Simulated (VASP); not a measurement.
# Cr in VASP: single point with PBE

Aim: the single point of Cr with PBE.

Everything below comes from runs of VASP 6.6.1. Logs are shortened: lines on timing, memory, paths and dates and some standing lists are left out, and cuts for length are marked.

### Step 1. The cell of the first run

The cell holds a slab with vacuum, 2 atoms: a = 5.120 Å, b = 3.620 Å, c = 14.000 Å, α = 90.00°, β = 90.00°, γ = 45.00°.

### Step 2. Single point, PBE, collinear spin, antiferromagnetic start

Input file INCAR:

```
SYSTEM = Cr
PREC = Accurate
ENCUT = 520
EDIFF = 1E-6
ISMEAR = -1
SIGMA = 0.1
LREAL = .False.
LASPH = .True.
NELM = 150
ALGO = Normal
ISIF = 2
LWAVE = .False.
LCHARG = .False.
ISPIN = 2
MAGMOM = 2.5 -2.5
LORBIT = 11
LMAXMIX = 4
GGA = PE
NBANDS = 23
```

Input file KPOINTS:

```
Automatic mesh
0
Gamma
  7 14 1
  0 0 0
```

Input file POSCAR:

```
Cr
1.0
    5.1200000000      0.0000000000      0.0000000000
    2.5600000000      2.5600000000      0.0000000000
    0.0000000000      0.0000000000     14.0000000000
Cr
2
Direct
    0.0000000000      0.0000000000      0.5000000000
    0.5000000000      0.0000000000      0.5000000000
```

Potentials or basis: VASP PAW PBE potentials, release 64 (Cr_pv).

Launch:

```console
cat potpaw_PBE.64/Cr_pv/POTCAR > POTCAR
mpirun -np 1 vasp_std > vasp.out
```

OUTCAR:

```text
SYSTEM = Cr
   PREC = Accurate
   ENCUT = 520
   EDIFF = 1E-6
   ISMEAR = -1
   LREAL = .False.
   LASPH = .True.
   NELM = 150
   ISIF = 2
   ISPIN = 2
   LORBIT = 11
   GGA = PE

 ion  position               nearest neighbor table
   1  0.000  0.000  0.500-   2 2.56   2 2.56   2 2.56   2 2.56
   2  0.500  0.000  0.500-   1 2.56   1 2.56   1 2.56   1 2.56

  LATTYP: Found a simple tetragonal cell.
 ALAT       =     3.6203867197
 C/A-ratio  =     3.8669902096

  Lattice vectors:

 A1 = (   2.5600000000,  -2.5600000000,   0.0000000000)
 A2 = (   2.5600000000,   2.5600000000,   0.0000000000)
 A3 = (   0.0000000000,   0.0000000000,  14.0000000000)

Analysis of symmetry for initial positions (statically):
=====================================================================
 Subroutine PRICEL returns following result:

  LATTYP: Found a simple tetragonal cell.
 ALAT       =     2.5600000000
 C/A-ratio  =     5.4687500000

  Lattice vectors:

 A1 = (   0.0000000000,  -2.5600000000,   0.0000000000)
 A2 = (   2.5600000000,   0.0000000000,   0.0000000000)
 A3 = (   0.0000000000,   0.0000000000,  14.0000000000)

   2 primitive cells build up your supercell.

 Routine SETGRP: Setting up the symmetry group for a
 simple tetragonal supercell.

 Subroutine GETGRP returns: Found 16 space group operations
 (whereof 16 operations were pure point group operations)
 out of a pool of 16 trial point group operations.

The static configuration has the point symmetry D_4h.

Analysis of symmetry for dynamics (positions and initial velocities):
=====================================================================
 Subroutine PRICEL returns following result:

  LATTYP: Found a simple tetragonal cell.
 ALAT       =     2.5600000000
 C/A-ratio  =     5.4687500000

  Lattice vectors:

 A1 = (   0.0000000000,  -2.5600000000,   0.0000000000)
 A2 = (   2.5600000000,   0.0000000000,   0.0000000000)
 A3 = (   0.0000000000,   0.0000000000,  14.0000000000)

   2 primitive cells build up your supercell.

 Routine SETGRP: Setting up the symmetry group for a
 simple tetragonal supercell.

 Subroutine GETGRP returns: Found 16 space group operations
 (whereof 16 operations were pure point group operations)
 out of a pool of 16 trial point group operations.

The dynamic configuration has the point symmetry D_4h.

Analysis of structural, dynamic, and magnetic symmetry:
=====================================================================
 Subroutine PRICEL returns following result:

  LATTYP: Found a simple tetragonal cell.
 ALAT       =     2.5600000000
 C/A-ratio  =     5.4687500000

  Lattice vectors:

 A1 = (   0.0000000000,  -2.5600000000,   0.0000000000)
 A2 = (   2.5600000000,   0.0000000000,   0.0000000000)
 A3 = (   0.0000000000,   0.0000000000,  14.0000000000)

   2 primitive cells build up your supercell.

 Routine SETGRP: Setting up the symmetry group for a
 simple tetragonal supercell.

 Subroutine GETGRP returns: Found 16 space group operations
 (whereof 16 operations were pure point group operations)
 out of a pool of 16 trial point group operations.

The overall configuration has the point symmetry D_4h.

 Subroutine INISYM returns: Found 16 space group operations
 (whereof 16 operations are pure point group operations),
 and found     2 'primitive' translations

----------------------------------------------------------------------------------------

                                     Primitive cell

  volume of cell :      91.7504

  direct lattice vectors                    reciprocal lattice vectors
     0.000000000 -2.560000000  0.000000000     0.000000000 -0.390625000  0.000000000
     2.560000000  0.000000000  0.000000000     0.390625000  0.000000000  0.000000000
     0.000000000  0.000000000 14.000000000     0.000000000  0.000000000  0.071428571

  length of vectors
     2.560000000  2.560000000 14.000000000     0.390625000  0.390625000  0.071428571

  position of ions in fractional coordinates (direct lattice)
     0.000000000  0.000000000  0.500000000

  ion indices of the primitive-cell ions
   primitive index   ion index
                 1           1

----------------------------------------------------------------------------------------

 KPOINTS: Automatic mesh

Automatic generation of k-mesh.
 Grid dimensions read from file:
 generate k-points for:    7   14    1

 Generating k-lattice:

  Cartesian coordinates                     Fractional coordinates (reciprocal lattice)
     0.027901786 -0.027901786  0.000000000     0.142857143  0.000000000  0.000000000
     0.000000000  0.027901786  0.000000000     0.000000000  0.071428571  0.000000000
     0.000000000  0.000000000  0.071428571     0.000000000  0.000000000  1.000000000

  Length of vectors
     0.039459084  0.027901786  0.071428571

  Shift w.r.t. Gamma in fractional coordinates (k-lattice)
     0.000000000  0.000000000  0.000000000

 Subroutine IBZKPT returns following result:
 ===========================================

 Found     20 irreducible k-points:

 Following reciprocal coordinates:
            Coordinates               Weight
  0.000000  0.000000  0.000000      1.000000
  0.142857  0.000000  0.000000      4.000000
  0.285714  0.000000  0.000000      4.000000
  0.428571  0.000000  0.000000      4.000000
  0.000000  0.071429  0.000000      4.000000
  0.285714  0.071429  0.000000      8.000000
[... 12 lines left out ...]
  0.000000  0.428571  0.000000      4.000000
  0.000000  0.500000  0.000000      1.000000
   k-points           NKPTS =     20   k-points in BZ     NKDIM =     20   number of bands    NBANDS=     23
   number of dos      NEDOS =    301   number of ions     NIONS =      2
   total plane-waves  NPLWV = 120960
   dimension x,y,z NGX =    40 NGY =   28 NGZ =  108
   dimension x,y,z NGXF=    80 NGYF=   56 NGZF=  216
   ions per type =               2
   NGX,Y,Z   is equivalent  to a cutoff of  12.99, 12.86, 12.82 a.u.
   NGXF,Y,Z  is equivalent  to a cutoff of  25.98, 25.71, 25.65 a.u.
 SYSTEM =  Cr
   PREC   = accura    normal or accurate (medium, high low for compatibility)
   ISTART =      0    job   : 0-new  1-cont  2-samecut
   ICHARG =      2    charge: 1-file 2-atom 10-const
   ISPIN  =      2    spin polarized calculation?
   LNONCOLLINEAR =      F non collinear calculations
   LSORBIT =      F    spin-orbit coupling
   LASPH  =      T    aspherical Exc in radial PAW
   ENCUT  =  520.0 eV  38.22 Ry    6.18 a.u.   9.52  6.73 26.03*2*pi/ulx,y,z
   NELM   =    150;   NELMIN=  2; NELMDL= -5     # of ELM steps
   EDIFF  = 0.1E-05   stopping-criterion for ELM
   LREAL  =      F    real-space projection
[... 7 lines left out ...]
   TEBEG  =    0.0;   TEEND  =   0.0 temperature during run
   PSTRESS=    0.0 pullay stress
   NELECT =      24.0000    total number of electrons
   NUPDOWN=      -1.0000    fix difference up-down
   EMIN   =  10.00;   EMAX   =-10.00  energy-range for DOS
   EFERMI =   0.00;   METHOD = LEGACY
   ISMEAR =    -1;   SIGMA  =   0.10  broadening in eV -4-tet -1-fermi 0-gaus
   EFERMI_NEDOS =   21; number of points for ismear=-14 and -15
   IALGO  =     38    algorithm
   IMIX   =      4    mixing-type and parameters
     AMIX     =   0.40;   BMIX     =  1.00
     AMIX_MAG =   1.60;   BMIX_MAG =  1.00
  volume/ion in A,a.u.               =      91.75       619.16
  Fermi-wavevector in a.u.,A,eV,Ry     =   0.830997  1.570356  9.395576  0.690555
  Thomas-Fermi vector in A             =   1.943809
   LORBIT       =     11    0 simple, 1 ext, 2 COOP (PROOUT), +10 PAW based schemes
   GGA     = PE    functional components
   LHFCALC =     F    Hartree Fock is set to
   AEXX    =    0.0000 exact exchange contribution
   IVDW    =     0    specifies the selected vdW correction
   LEPSILON=     F    determine dielectric tensor
   LRPA    =     F    only Hartree local field effects (RPA)
 spin polarized calculation
  energy-cutoff  :      520.00
  volume of cell :      183.50
 maximum number of plane-waves:      4980
 NGX is ok and might be reduce to    40
   NGX = 19   NGY = 13   NGZ = 53

 number of electron      23.9999995 magnetization       0.0000000

 Free energy of the ion-electron system (eV)
  ---------------------------------------------------
  ext. energy  EPLUGINS =         0.00000000
  ---------------------------------------------------
  free energy    TOTEN  =       -15.00278769 eV

  energy without entropy =      -14.97810969  energy(sigma->0) =      -14.99044869

 E-fermi :  -2.1701     XC(G=0):  -3.2603

 val. band max:       -2.2844501510   @ k =  -0.1429   0.3571   0.0000
 cond. band min:      -2.1513894356   @ k =  -0.2857   0.2143   0.0000
 fundamental gap:      0.1330607154
 Fermi energy:        -2.1700681423

 spin component 1

 k-point     1 :       0.0000    0.0000    0.0000
  band No.  band energies     occupation
      1     -45.7809      1.00000
      2     -45.7809      1.00000
      3     -45.7401      1.00000
      4     -42.4171      1.00000
      5     -42.4171      1.00000
      6     -42.0130      1.00000
[... 15 lines left out ...]
     22       4.8561      0.00000
     23       4.8561      0.00000

 k-point     2 :       0.1429    0.0000    0.0000
  band No.  band energies     occupation
      1     -45.7808      1.00000
      2     -45.7789      1.00000
      3     -45.7399      1.00000
      4     -42.4223      1.00000
      5     -42.4198      1.00000
      6     -42.0130      1.00000
[... 15 lines left out ...]
     22       3.6661      0.00000
     23       4.3981      0.00000

 k-point     3 :       0.2857    0.0000    0.0000
  band No.  band energies     occupation
      1     -45.7807      1.00000
      2     -45.7744      1.00000
      3     -45.7393      1.00000
      4     -42.4339      1.00000
      5     -42.4258      1.00000
      6     -42.0129      1.00000
[... 15 lines left out ...]
     22       4.2819      0.00000
     23       4.4083      0.00000
[... 391 lines left out ...]
 k-point    19 :       0.0000    0.4286    0.0000
  band No.  band energies     occupation
      1     -45.7958      1.00000
      2     -45.7933      1.00000
      3     -45.7381      1.00000
      4     -42.4248      1.00000
      5     -42.4214      1.00000
      6     -42.0119      1.00000
[... 15 lines left out ...]
     22       4.3811      0.00000
     23       4.5983      0.00000

 k-point    20 :       0.0000    0.5000    0.0000
  band No.  band energies     occupation
      1     -45.7966      1.00000
      2     -45.7966      1.00000
      3     -45.7380      1.00000
      4     -42.4216      1.00000
      5     -42.4216      1.00000
      6     -42.0118      1.00000
[... 15 lines left out ...]
     22       4.3715      0.00000
     23       4.6290      0.00000
 Fermi energy:        -2.1700681423

 spin component 2

 k-point     1 :       0.0000    0.0000    0.0000
  band No.  band energies     occupation
      1     -45.7809      1.00000
      2     -45.7809      1.00000
      3     -45.7401      1.00000
      4     -42.4171      1.00000
      5     -42.4171      1.00000
      6     -42.0130      1.00000
[... 15 lines left out ...]
     22       4.8561      0.00000
     23       4.8561      0.00000

 k-point     2 :       0.1429    0.0000    0.0000
  band No.  band energies     occupation
      1     -45.7808      1.00000
      2     -45.7789      1.00000
      3     -45.7399      1.00000
      4     -42.4223      1.00000
      5     -42.4198      1.00000
      6     -42.0130      1.00000
[... 15 lines left out ...]
     22       3.6661      0.00000
     23       4.3989      0.00000

 k-point     3 :       0.2857    0.0000    0.0000
  band No.  band energies     occupation
      1     -45.7807      1.00000
      2     -45.7744      1.00000
      3     -45.7393      1.00000
      4     -42.4339      1.00000
      5     -42.4258      1.00000
      6     -42.0129      1.00000
[... 15 lines left out ...]
     22       4.2817      0.00000
     23       4.3680      0.00000
[... 391 lines left out ...]
 k-point    19 :       0.0000    0.4286    0.0000
  band No.  band energies     occupation
      1     -45.7958      1.00000
      2     -45.7933      1.00000
      3     -45.7381      1.00000
      4     -42.4248      1.00000
      5     -42.4214      1.00000
      6     -42.0119      1.00000
[... 15 lines left out ...]
     22       4.3811      0.00000
     23       4.5983      0.00000

 k-point    20 :       0.0000    0.5000    0.0000
  band No.  band energies     occupation
      1     -45.7966      1.00000
      2     -45.7966      1.00000
      3     -45.7380      1.00000
      4     -42.4216      1.00000
      5     -42.4216      1.00000
      6     -42.0118      1.00000
[... 15 lines left out ...]
     22       4.3715      0.00000
     23       4.6290      0.00000

------------------------ aborting loop because EDIFF is reached ----------------------------------------

  FORCE on cell =-STRESS in cart. coord.  units (eV):
  Direction    XX          YY          ZZ          XY          YZ          ZX
  --------------------------------------------------------------------------------------
  -------------------------------------------------------------------------------------
  Total       -1.9280316     -1.9280316     -0.0144863      0.0000000     -0.0000000     -0.0000000
  in kB      -16.8339782    -16.8339782     -0.1264822      0.0000000     -0.0000000     -0.0000000
  external PRESSURE =     -11.2648129 kB  Pullay stress =       0.0000000 kB

 VOLUME and BASIS-vectors are now :
 -----------------------------------------------------------------------------
  energy-cutoff  :      520.00
  volume of cell :      183.50
      direct lattice vectors                 reciprocal lattice vectors
     5.120000000  0.000000000  0.000000000     0.195312500 -0.195312500  0.000000000
     2.560000000  2.560000000  0.000000000     0.000000000  0.390625000  0.000000000
     0.000000000  0.000000000 14.000000000     0.000000000  0.000000000  0.071428571

 POSITION                                       TOTAL-FORCE (eV/Angst)
 -----------------------------------------------------------------------------------
      0.00000      0.00000      7.00000         0.000000      0.000000      0.000000
      2.56000      0.00000      7.00000        -0.000000      0.000000      0.000000
 -----------------------------------------------------------------------------------
    total drift:                               -0.000000      0.000000     -0.000000

  FREE ENERGIE OF THE ION-ELECTRON SYSTEM (eV)
  ---------------------------------------------------
  free  energy   TOTEN  =       -15.0027876940 eV

  energy  without entropy=      -14.9781096865  energy(sigma->0) =      -14.99044869

 total charge

# of ion       s       p       d       tot
------------------------------------------
    1        0.352   6.102   4.178  10.631
    2        0.352   6.102   4.178  10.631
--------------------------------------------------
tot          0.704  12.203   8.356  21.263

 magnetization (x)

# of ion       s       p       d       tot
------------------------------------------
    1        0.076  -0.020   3.449   3.505
    2       -0.076   0.020  -3.449  -3.505
--------------------------------------------------
tot          0.000   0.000   0.000   0.000
```

Run time: 5.2 min. Hardware: 1 thread of AMD EPYC 7R43 (Zen 3), shared host; peak memory 0.44 GiB.

What came out:

```
Free energy                                           : -15.0028 eV
Net moment                                            : 0.00 μB per cell
Site moments                                          : Cr +3.50, -3.50 μB
Valence electrons inside the program's atomic spheres : Cr 10.63
```
